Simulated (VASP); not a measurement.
Method: LDA (Ceperley-Alder, Perdew-Zunger), VASP's LDA PAW potentials (set 64) (plane waves; VASP).

Input for VASP

KPOINTS:
```
Automatic mesh
0
Gamma
7 7 7
0 0 0
```

### INCAR
```
ALGO = Normal
EDIFF = 1E-6
EDIFFG = -0.02
ENCUT = 620
IBRION = 2
ISIF = 3
ISMEAR = 0
LASPH = T
LCHARG = F
LMAXMIX = 4
LREAL = F
LWAVE = F
NELM = 100
NSW = 40
PREC = Accurate
PSTRESS = 200
SIGMA = 0.05
SYSTEM = BaF2
```

POSCAR:
```
BaF2
1
   -0.0000000000     2.8653388688     2.8653388688
    2.8653388688    -0.0000000000     2.8653388688
    2.8653388688     2.8653388688     0.0000000000
Ba F
1 2
Direct
  0.0000000000   0.0000000000   0.0000000000
  0.2500000000   0.2500000000   0.2500000000
  0.7500000000   0.7500000000   0.7500000000
```

POTCAR, in this order: Ba_sv F (LDA.64 set). Program: vasp_std.

Question: Predict the energy per atom (σ→0), without the pressure–volume term.

Answer: 
The energy per atom (σ→0) is -6.040 eV/atom.

### OSZICAR
```
...
DAV:   7    -0.181496606774E+02    0.29762E-01   -0.44548E-01   768   0.584E+00    0.368E+00
DAV:   8    -0.181213950360E+02    0.28266E-01   -0.70890E-02   800   0.285E+00    0.431E-01
DAV:   9    -0.181194006707E+02    0.19944E-02   -0.25214E-02   720   0.125E+00    0.111E-01
DAV:  10    -0.181199506008E+02   -0.54993E-03   -0.24972E-03   664   0.422E-01    0.959E-02
DAV:  11    -0.181199043253E+02    0.46275E-04   -0.37164E-04   848   0.173E-01    0.199E-02
DAV:  12    -0.181199069961E+02   -0.26707E-05   -0.13869E-05   760   0.314E-02    0.143E-02
DAV:  13    -0.181199064371E+02    0.55903E-06   -0.45023E-06   760   0.169E-02
   1 F= -.12246671E+02 E0= -.12246671E+02  d E =-.122467E+02
```

The compound is BaF2 in the fluorite structure. It was relaxed first under an external pressure of 20 GPa, where real BaF2 takes denser structures; fluorite was kept here. With PSTRESS set, F and E0 in the last line of OSZICAR include the pressure–volume term, so they are enthalpies per cell.
